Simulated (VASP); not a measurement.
These are PBE GGA, VASP's PBE PAW potentials (set 64) (plane waves; VASP 6.6.1) values and carry that method's errors.

Input for VASP

File POSCAR:
```
Ga35N37
1
    4.8683178927    -8.4321738171     0.0000000000
    4.8683178927     8.4321738171     0.0000000000
    0.0000000000     0.0000000000    10.5562839806
Ga N
35 37
Direct
  0.2222220000   0.1111110000   0.2500000000
  0.1111110000   0.2222220000   0.0000000000
  0.2222220000   0.1111110000   0.7500000000
  0.1175180000   0.2245660000   0.5032000000
  0.2253840000   0.4496890000   0.2535480000
  0.1111110000   0.5555560000   0.0000000000
  0.2241110000   0.4523460000   0.7536580000
  0.1178080000   0.5571940000   0.5003930000
  0.2222220000   0.7777780000   0.2500000000
  0.1111110000   0.8888890000   0.0000000000
  0.2222220000   0.7777780000   0.7500000000
  0.1111110000   0.8888890000   0.5000000000
  0.5555560000   0.1111110000   0.2500000000
  0.4444440000   0.2222220000   0.0000000000
  0.5555560000   0.1111110000   0.7500000000
  0.4421790000   0.2200230000   0.4968720000
  0.5545870000   0.4384080000   0.2463480000
  0.4444440000   0.5555560000   0.0000000000
  0.5506660000   0.4390110000   0.7534650000
  0.5489310000   0.7764520000   0.2536410000
  0.4444440000   0.8888890000   0.0000000000
  0.5511310000   0.7777540000   0.7516880000
  0.4483590000   0.8872880000   0.4962310000
  0.8888890000   0.1111110000   0.2500000000
  0.7777780000   0.2222220000   0.0000000000
  0.8888890000   0.1111110000   0.7500000000
  0.7777780000   0.2222220000   0.5000000000
  0.8888890000   0.4444440000   0.2500000000
  0.7777780000   0.5555560000   0.0000000000
  0.8888890000   0.4444440000   0.7500000000
  0.7825300000   0.5571920000   0.5011580000
  0.8888890000   0.7777780000   0.2500000000
  0.7777780000   0.8888890000   0.0000000000
  0.8888890000   0.7777780000   0.7500000000
  0.7724160000   0.8847980000   0.5036150000
  0.2222220000   0.1111110000   0.4385000000
  0.1111110000   0.2222220000   0.1885000000
  0.2222220000   0.1111110000   0.9385000000
  0.1111110000   0.2222220000   0.6885000000
  0.2174900000   0.4446560000   0.4347650000
  0.1111110000   0.5555560000   0.1885000000
  0.2222220000   0.4444440000   0.9385000000
  0.1111110000   0.5555560000   0.6885000000
  0.2222220000   0.7777780000   0.4385000000
  0.1111110000   0.8888890000   0.1885000000
  0.2222220000   0.7777780000   0.9385000000
  0.1111110000   0.8888890000   0.6885000000
  0.5555560000   0.1111110000   0.4385000000
  0.4444440000   0.2222220000   0.1885000000
  0.5555560000   0.1111110000   0.9385000000
  0.4444440000   0.2222220000   0.6885000000
  0.5564100000   0.4405510000   0.4431410000
  0.4444440000   0.5555560000   0.1885000000
  0.4491410000   0.5550940000   0.4980370000
  0.5555560000   0.4444440000   0.9385000000
  0.4491910000   0.5598330000   0.6840960000
  0.5534980000   0.7775950000   0.4405040000
  0.4444440000   0.8888890000   0.1885000000
  0.5555560000   0.7777780000   0.9385000000
  0.4444440000   0.8888890000   0.6885000000
  0.8888890000   0.1111110000   0.4385000000
  0.7777780000   0.2222220000   0.1885000000
  0.8888890000   0.1111110000   0.9385000000
  0.7777780000   0.2222220000   0.6885000000
  0.8888890000   0.4444440000   0.4385000000
  0.7777780000   0.5555560000   0.1885000000
  0.8888890000   0.4444440000   0.9385000000
  0.7777780000   0.5555560000   0.6885000000
  0.8888890000   0.7777780000   0.4385000000
  0.7777780000   0.8888890000   0.1885000000
  0.8888890000   0.7777780000   0.9385000000
  0.7777780000   0.8888890000   0.6885000000
```

**INCAR**
```
# general
SYSTEM   =  Ga35N37
PREC     =  Normal
ENCUT    =  400   # plane-wave cut-off (eV)
LREAL    =  Auto
LASPH    =  T   # aspherical one-centre terms
ISYM     =  0
NELECT   =  292.0

# electronic loop
EDIFF    =  1E-5
NELM     =  100   # most electronic steps
NELMIN   =  4
ALGO     =  Fast
LMAXMIX  =  4   # l cut-off of mixed one-centre charges

# smearing
ISMEAR   =  0   # Gaussian
SIGMA    =  0.05

# functional
GGA      =  PE   # PBE

# ions
IBRION   =  2   # conjugate gradients
NSW      =  60   # most ionic steps
ISIF     =  2   # forces and stress, cell fixed
EDIFFG   =  -0.03

# output
LWAVE    =  T
LCHARG   =  F
```

**KPOINTS**
```
Automatic mesh
0
Gamma
1 1 1
0 0 0
```

POTCAR, in this order: Ga N (PBE.64 set). Program: vasp_gam.

The resulting files:

OSZICAR:
```
...
RMM:   5    -0.423207338913E+03    0.72150E-05   -0.60064E-05   303   0.147E-02
  33 F= -.42320734E+03 E0= -.42320734E+03  d E =-.151166E-02
       N       E                     dE             d eps       ncg     rms          rms(c)
DAV:   1    -0.423207489654E+03   -0.14353E-03   -0.12235E-01   368   0.814E-01    0.709E-02
RMM:   2    -0.423207639377E+03   -0.14972E-03   -0.21761E-03   368   0.957E-02    0.357E-02
RMM:   3    -0.423207661073E+03   -0.21696E-04   -0.40538E-04   402   0.371E-02    0.280E-02
RMM:   4    -0.423207654497E+03    0.65758E-05   -0.43227E-05   261   0.137E-02
  34 F= -.42320765E+03 E0= -.42320765E+03  d E =-.182724E-02
       N       E                     dE             d eps       ncg     rms          rms(c)
DAV:   1    -0.423208356157E+03   -0.69508E-03   -0.33608E-01   368   0.136E+00    0.160E-01
RMM:   2    -0.423208775663E+03   -0.41951E-03   -0.86429E-03   369   0.181E-01    0.834E-02
RMM:   3    -0.423208786564E+03   -0.10900E-04   -0.11680E-03   405   0.679E-02    0.581E-02
RMM:   4    -0.423208754025E+03    0.32539E-04   -0.18160E-04   367   0.276E-02    0.308E-02
RMM:   5    -0.423208752981E+03    0.10434E-05   -0.57166E-05   283   0.143E-02
  35 F= -.42320875E+03 E0= -.42320875E+03  d E =-.109848E-02
       N       E                     dE             d eps       ncg     rms          rms(c)
DAV:   1    -0.423208752737E+03    0.12880E-05   -0.10586E-04   392   0.248E-02    0.772E-03
RMM:   2    -0.423208752291E+03    0.44523E-06   -0.42460E-06   220   0.425E-03    0.395E-03
RMM:   3    -0.423208752243E+03    0.48734E-07   -0.47031E-07   115   0.173E-03    0.232E-03
RMM:   4    -0.423208752214E+03    0.28194E-07   -0.87086E-08    71   0.136E-03
  36 F= -.42320875E+03 E0= -.42320875E+03  d E =-.109772E-02
       N       E                     dE             d eps       ncg     rms          rms(c)
DAV:   1    -0.423209298922E+03   -0.54668E-03   -0.13719E-01   368   0.891E-01    0.691E-02
RMM:   2    -0.423209469604E+03   -0.17068E-03   -0.22734E-03   368   0.988E-02    0.309E-02
RMM:   3    -0.423209494330E+03   -0.24726E-04   -0.40794E-04   406   0.382E-02    0.246E-02
RMM:   4    -0.423209486682E+03    0.76480E-05   -0.43559E-05   277   0.147E-02
  37 F= -.42320949E+03 E0= -.42320949E+03  d E =-.734468E-03
       N       E                     dE             d eps       ncg     rms          rms(c)
DAV:   1    -0.423209463159E+03    0.31171E-04   -0.35156E-01   368   0.143E+00    0.112E-01
RMM:   2    -0.423209892400E+03   -0.42924E-03   -0.58353E-03   368   0.158E-01    0.511E-02
RMM:   3    -0.423209957888E+03   -0.65488E-04   -0.10781E-03   412   0.617E-02    0.410E-02
RMM:   4    -0.423209939051E+03    0.18837E-04   -0.11267E-04   361   0.234E-02    0.236E-02
RMM:   5    -0.423209934036E+03    0.50146E-05   -0.48985E-05   291   0.143E-02
  38 F= -.42320993E+03 E0= -.42320993E+03  d E =-.118182E-02
       N       E                     dE             d eps       ncg     rms          rms(c)
DAV:   1    -0.423210398023E+03   -0.45897E-03   -0.21864E-01   368   0.111E+00    0.901E-02
RMM:   2    -0.423210662302E+03   -0.26428E-03   -0.36432E-03   368   0.123E-01    0.400E-02
RMM:   3    -0.423210702092E+03   -0.39790E-04   -0.65134E-04   410   0.480E-02    0.316E-02
RMM:   4    -0.423210688503E+03    0.13589E-04   -0.73147E-05   320   0.186E-02    0.161E-02
RMM:   5    -0.423210686095E+03    0.24088E-05   -0.22278E-05   234   0.993E-03
  39 F= -.42321069E+03 E0= -.42321069E+03  d E =-.752058E-03
       N       E                     dE             d eps       ncg     rms          rms(c)
DAV:   1    -0.423210716254E+03   -0.27750E-04   -0.11532E-01   368   0.810E-01    0.653E-02
RMM:   2    -0.423210856442E+03   -0.14019E-03   -0.19211E-03   368   0.896E-02    0.291E-02
RMM:   3    -0.423210877950E+03   -0.21508E-04   -0.34604E-04   398   0.349E-02    0.230E-02
RMM:   4    -0.423210870832E+03    0.71182E-05   -0.38364E-05   264   0.136E-02
  40 F= -.42321087E+03 E0= -.42321087E+03  d E =-.936795E-03
       N       E                     dE             d eps       ncg     rms          rms(c)
DAV:   1    -0.423211177493E+03   -0.29954E-03   -0.16768E-01   368   0.984E-01    0.789E-02
RMM:   2    -0.423211377234E+03   -0.19974E-03   -0.28372E-03   368   0.110E-01    0.353E-02
RMM:   3    -0.423211404522E+03   -0.27289E-04   -0.48089E-04   406   0.417E-02    0.269E-02
RMM:   4    -0.423211393538E+03    0.10984E-04   -0.54718E-05   298   0.160E-02    0.146E-02
RMM:   5    -0.423211391218E+03    0.23204E-05   -0.20979E-05   232   0.930E-03
  41 F= -.42321139E+03 E0= -.42321139E+03  d E =-.520386E-03
       N       E                     dE             d eps       ncg     rms          rms(c)
DAV:   1    -0.423211404550E+03   -0.11012E-04   -0.24914E-02   400   0.379E-01    0.306E-02
RMM:   2    -0.423211436008E+03   -0.31457E-04   -0.43079E-04   368   0.428E-02    0.140E-02
RMM:   3    -0.423211440468E+03   -0.44601E-05   -0.72405E-05   298   0.163E-02    0.106E-02
RMM:   4    -0.423211439089E+03    0.13785E-05   -0.89802E-06   224   0.659E-03
  42 F= -.42321144E+03 E0= -.42321144E+03  d E =-.568257E-03
       N       E                     dE             d eps       ncg     rms          rms(c)
DAV:   1    -0.423211608220E+03   -0.16775E-03   -0.10051E-01   368   0.760E-01    0.669E-02
RMM:   2    -0.423211733549E+03   -0.12533E-03   -0.20168E-03   371   0.905E-02    0.363E-02
RMM:   3    -0.423211740582E+03   -0.70328E-05   -0.29552E-04   389   0.340E-02    0.244E-02
RMM:   4    -0.423211733012E+03    0.75702E-05   -0.34550E-05   257   0.127E-02
  43 F= -.42321173E+03 E0= -.42321173E+03  d E =-.293923E-03
       N       E                     dE             d eps       ncg     rms          rms(c)
DAV:   1    -0.423211734197E+03    0.63850E-05   -0.65856E-03   416   0.194E-01    0.198E-02
RMM:   2    -0.423211740129E+03   -0.59321E-05   -0.12988E-04   353   0.227E-02    0.116E-02
RMM:   3    -0.423211740043E+03    0.85969E-07   -0.18577E-05   228   0.895E-03    0.749E-03
RMM:   4    -0.423211739708E+03    0.33529E-06   -0.36248E-06   209   0.383E-03
  44 F= -.42321174E+03 E0= -.42321174E+03  d E =-.300619E-03
       N       E                     dE             d eps       ncg     rms          rms(c)
DAV:   1    -0.423211780651E+03   -0.40607E-04   -0.83303E-02   368   0.685E-01    0.639E-02
RMM:   2    -0.423211890359E+03   -0.10971E-03   -0.18199E-03   368   0.850E-02    0.332E-02
RMM:   3    -0.423211901934E+03   -0.11575E-04   -0.26979E-04   380   0.315E-02    0.254E-02
RMM:   4    -0.423211895886E+03    0.60479E-05   -0.34102E-05   251   0.121E-02
  45 F= -.42321190E+03 E0= -.42321190E+03  d E =-.156178E-03
       N       E                     dE             d eps       ncg     rms          rms(c)
DAV:   1    -0.423211896175E+03    0.57593E-05   -0.22367E-03   400   0.113E-01    0.110E-02
RMM:   2    -0.423211899977E+03   -0.38028E-05   -0.51100E-05   268   0.141E-02    0.457E-03
RMM:   3    -0.423211900195E+03   -0.21765E-06   -0.53441E-06   218   0.490E-03    0.252E-03
RMM:   4    -0.423211900108E+03    0.87413E-07   -0.67426E-07   109   0.187E-03
  46 F= -.42321190E+03 E0= -.42321190E+03  d E =-.160400E-03
       N       E                     dE             d eps       ncg     rms          rms(c)
DAV:   1    -0.423211993542E+03   -0.93347E-04   -0.35165E-02   368   0.448E-01    0.383E-02
RMM:   2    -0.423212040126E+03   -0.46584E-04   -0.65570E-04   368   0.521E-02    0.188E-02
RMM:   3    -0.423212044047E+03   -0.39204E-05   -0.98404E-05   324   0.195E-02    0.129E-02
RMM:   4    -0.423212041941E+03    0.21052E-05   -0.11308E-05   226   0.743E-03
  47 F= -.42321204E+03 E0= -.42321204E+03  d E =-.141834E-03
```

OUTCAR:
```
------------------------ aborting loop because EDIFF is reached ----------------------------------------
  FORCE on cell =-STRESS in cart. coord.  units (eV):
  Direction    XX          YY          ZZ          XY          YZ          ZX
  --------------------------------------------------------------------------------------
  Total       23.2346062     22.7201178     10.4431865     -0.7594068     -0.0814779      0.3391021
  in kB       42.9522935     42.0011926     19.3056343     -1.4038655     -0.1506228      0.6268758
  external PRESSURE =      34.7530401 kB  Pullay stress =       0.0000000 kB
  volume of cell :      866.68
      direct lattice vectors                 reciprocal lattice vectors
     4.868317893 -8.432173817  0.000000000     0.102704879 -0.059296690  0.000000000
     4.868317893  8.432173817  0.000000000     0.102704879  0.059296690  0.000000000
     0.000000000  0.000000000 10.556283981     0.000000000  0.000000000  0.094730305
  FREE ENERGIE OF THE ION-ELECTRON SYSTEM (eV)
  ---------------------------------------------------
  free  energy   TOTEN  =      -423.2120419414 eV

  energy  without entropy=     -423.2120419414  energy(sigma->0) =     -423.21204194

 reached required accuracy - stopping structural energy minimisation
```
(Selected blocks of OUTCAR.)

### CONTCAR
```
Ga35N37
   1.00000000000000
     4.8683178927000004   -8.4321738171000007    0.0000000000000000
     4.8683178927000004    8.4321738171000007    0.0000000000000000
     0.0000000000000000    0.0000000000000000   10.5562839805999999
  Ga              N
    35    37
Direct
     0.2218332577511400    0.1111033395380049    0.2501667114403333
     0.1103692199522644    0.2208568551090028    0.0011259213470466
     0.2218052457287073    0.1104987633938716    0.7507688685387094
     0.1106786605223064    0.2233159742675300    0.4968749742149728
     0.2203776045640591    0.4432555236411689    0.2540357839662830
     0.1103259554712055    0.5559847816040179    0.0009945283928361
     0.2079385411302851    0.4372828511572465    0.7517292669990446
     0.1106356555540291    0.5538467820413010    0.4968608968001544
     0.2216393664912746    0.7768464986843727    0.2500800902438755
     0.1111816907748055    0.8889273930374683    0.0010187933647451
     0.2218062411494275    0.7781075613735130    0.7507807349623441
     0.1112294507833208    0.8889557147010669    0.4993257287704890
     0.5547977850426038    0.1105273233188682    0.2506158087299379
     0.4438513500229970    0.2220329975643326    0.0010679234155108
     0.5564030069567972    0.1115703051118266    0.7503231906617420
     0.4440533160672928    0.2225867068840490    0.4980764784182324
     0.5536058607707967    0.4449600027041534    0.2559029015019001
     0.4437305460464390    0.5550780484638084    0.0023030924855474
     0.5641745284872918    0.4369086975928874    0.7504305370058250
     0.5533880860308000    0.7745533204374122    0.2560218393735305
     0.4437618477036945    0.8882136316285193    0.0012890904957913
     0.5643314025279558    0.7942006634411797    0.7506102463033246
     0.4439028357768637    0.8878959649364451    0.4980667158205950
     0.8879400069983447    0.1098185617082421    0.2508629396124650
     0.7775566766910257    0.2220022093401290    0.0015381533043642
     0.8894944427146766    0.1123897783414676    0.7502806040800510
     0.7772940422386215    0.2219286399308381    0.4975756631486278
     0.8880181134201488    0.4444252674953219    0.2508452585385297
     0.7774161245663692    0.5557399698699272    0.0011083573179187
     0.8894360561515963    0.4438687999986896    0.7501933241578813
     0.7776048487113385    0.5557338456025601    0.4986975821263175
     0.8877450760513393    0.7769804648877171    0.2500797936794119
     0.7772006701895546    0.8880987494872736    0.0013960939757689
     0.8912861823739860    0.7791101578414256    0.7514006356165247
     0.7775755044788080    0.8883488053925356    0.4989235485520148
     0.2215695244997699    0.1104161418805562    0.4383334242928519
     0.1100275483791544    0.2207934898404334    0.1874610157699612
     0.2220963770738490    0.1108968576806180    0.9383237224972393
     0.1120777769120593    0.2217380030231824    0.6872877626597537
     0.1994194377823743    0.4330172981675917    0.4344293912089432
     0.1100238216418097    0.5554080902899912    0.1873373988565901
     0.2226934261403588    0.4446141517867076    0.9371673656628348
     0.1120847594278914    0.5570469829891390    0.6873025291863363
     0.2214652806904260    0.7776757017802793    0.4383075982401811
     0.1105428981171493    0.8884510090494334    0.1884952678822013
     0.2220384785573209    0.7777508531256043    0.9383813773016333
     0.1117194076190449    0.8892326870113384    0.6882344067123217
     0.5544568586513380    0.1102693714254871    0.4382876561868438
     0.4442629199705020    0.2228796402191149    0.1883180597412732
     0.5553198191051379    0.1108459900100776    0.9383894842429058
     0.4430619138121854    0.2206343646145623    0.6877834641520325
     0.5628732914662270    0.4380999859930061    0.4397712764850102
     0.4428733899887821    0.5544802107737475    0.1890374424469637
     0.4573874533874159    0.5627557429410874    0.5384747850166232
     0.5542971138424173    0.4451814959976049    0.9354660765109533
     0.4704531260261594    0.5699279556198061    0.6549783444624304
     0.5620374606266847    0.7897800389198055    0.4404953169576967
     0.4442538833110997    0.8874939789857345    0.1885771383016115
     0.5541938760360436    0.7755451410283488    0.9355791668622381
     0.4431176383271435    0.8893420852124857    0.6878474188219411
     0.8870496273649898    0.1089935634984764    0.4384468933053340
     0.7772566136833560    0.2217796416221779    0.1888927769499281
     0.8880583555219157    0.1105143405280676    0.9382660627260015
     0.7779046188562592    0.2223234104014837    0.6874212965464647
     0.8872091291412610    0.4445531713135805    0.4384060434185924
     0.7756410273047800    0.5547439915655842    0.1881992877063616
     0.8880309361887528    0.4439898761694472    0.9381150907112696
     0.7810448948746930    0.5573914526029610    0.6885525371282680
     0.8895333584623224    0.7781007915753386    0.4385033598569646
     0.7753555715529018    0.8869938588137201    0.1884814067966686
     0.8888226734941814    0.7777585775203503    0.9389491296694645
     0.7811505122700529    0.8906311054949078    0.6886871473625865
```

OUTCAR:
```
 val. band max:        4.1861777679   @ k =   0.0000   0.0000   0.0000

 cond. band min:       4.8387379833   @ k =   0.0000   0.0000   0.0000


 Fermi energy:         4.4222610064

 k-point     1 :       0.0000    0.0000    0.0000
  band No.  band energies     occupation
      1     -17.9925      2.00000
      2     -12.9271      2.00000
      3     -12.0887      2.00000
      4     -12.0246      2.00000
      5     -11.7634      2.00000
      6     -11.7343      2.00000
      7     -11.7305      2.00000
      8     -11.7159      2.00000
      9     -11.6868      2.00000
     10     -11.4398      2.00000
     11     -11.0784      2.00000
     12     -11.0750      2.00000
     13     -11.0647      2.00000
     14     -11.0614      2.00000
     15     -11.0221      2.00000
     16     -10.9883      2.00000
     17     -10.9760      2.00000
     18     -10.9647      2.00000
     19     -10.9362      2.00000
     20     -10.9005      2.00000
     21     -10.8570      2.00000
     22     -10.6900      2.00000
     23     -10.5298      2.00000
     24     -10.5088      2.00000
     25     -10.3862      2.00000
     26     -10.3828      2.00000
     27     -10.1766      2.00000
     28     -10.1706      2.00000
     29     -10.1622      2.00000
     30     -10.1533      2.00000
     31     -10.1292      2.00000
     32     -10.1218      2.00000
     33     -10.1201      2.00000
     34      -9.9048      2.00000
     35      -9.8495      2.00000
     36      -9.5888      2.00000
     37      -7.1609      2.00000
     38      -4.1279      2.00000
     39      -3.9225      2.00000
     40      -3.5821      2.00000
     41      -3.4507      2.00000
     42      -3.3940      2.00000
     43      -3.3018      2.00000
     44      -3.2743      2.00000
     45      -3.2651      2.00000
     46      -3.2291      2.00000
     47      -3.1985      2.00000
     48      -3.1931      2.00000
     49      -3.0973      2.00000
     50      -3.0847      2.00000
     51      -2.9780      2.00000
...
```

At this cut-off the stress carries a Pulay error, which pulls relaxed volumes low. The cell is charged, with a uniform compensating background: the total energy holds an uncorrected interaction between periodic images, and the pressure depends on the zero of the potential, so it doesn't show how far the cell is from equilibrium. The supercell is sampled at Γ alone, which is coarse: total energies, pressure and levels can be off, energies of defects by several tenths of an eV.

The cell is a supercell with a defect, built from GaN (wurtzite): N_Ga, charge -2. The run is not spin-polarised, so no state with unpaired spins was tried.
